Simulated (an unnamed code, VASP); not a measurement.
# WSeS: VASP beside the unnamed code

```xyz
3
Lattice="3.2220 0.0000 0.0000 -1.6110 2.7903 0.0000 0.0000 0.0000 32.0000" Properties=species:S:1:pos:R:3 pbc="T T T"
W     0.0000    0.0000   16.0602
S     0.0000    1.8602   17.6297
Se    0.0000    1.8602   14.3117
```

Alike in both runs: task single point; functional PBE; dispersion D3(BJ); k mesh 12 × 12 × 1; occupations gaussian, width 0.02 eV; no spin polarisation.

|  | VASP | unnamed code |
| --- | --- | --- |
| version | VASP 6.6.1 | unnamed code |
| potentials or method | VASP PAW PBE potentials, release 64 (W_sv, S, Se) | scalar-relativistic, plane waves, PAW |
| plane-wave cutoff (eV) | 520 | 420 |
| valence electrons in the cell | 26 | 36 |

VASP gave:

```
gap on the k mesh at the Fermi level (eV) : 1.69
least direct gap on the mesh (eV)         : 1.87
rms of the force components (eV/Å)        : 0.229
```

Task: Which values does the unnamed code return?

Result: gap on the k mesh at the Fermi level (eV): 1.69; least direct gap on the mesh (eV): 1.87; rms of the force components (eV/Å): 0.241.

Atom by atom the forces differ by 0.019 eV/Å (rms over components). The two sets of potentials don't hold the same shells in valence.

Caveats: spin-orbit coupling is left out, which moves the levels of the heavy elements. As with any semilocal functional, this PBE gap is likely too small.

Time and hardware:

|  | VASP | unnamed code |
| --- | --- | --- |
| wall time | not given | 13 s |
| run on | 1 core | 1 thread |
| processor | AMD EPYC 7R13 (Zen 3) | Intel Xeon Platinum 8375C (Ice Lake) |
| launch command | `mpirun -np 1 vasp_std > vasp.out` | `dft run input.yaml --threads 1 --pin off --max-ram 3072MiB --backend cpu --events-out ev --progress --plain --runs-dir out` |

Each run was timed once on a host shared with other jobs, which can slow it. A time includes anything else that the run computed. The unnamed code was a development build.
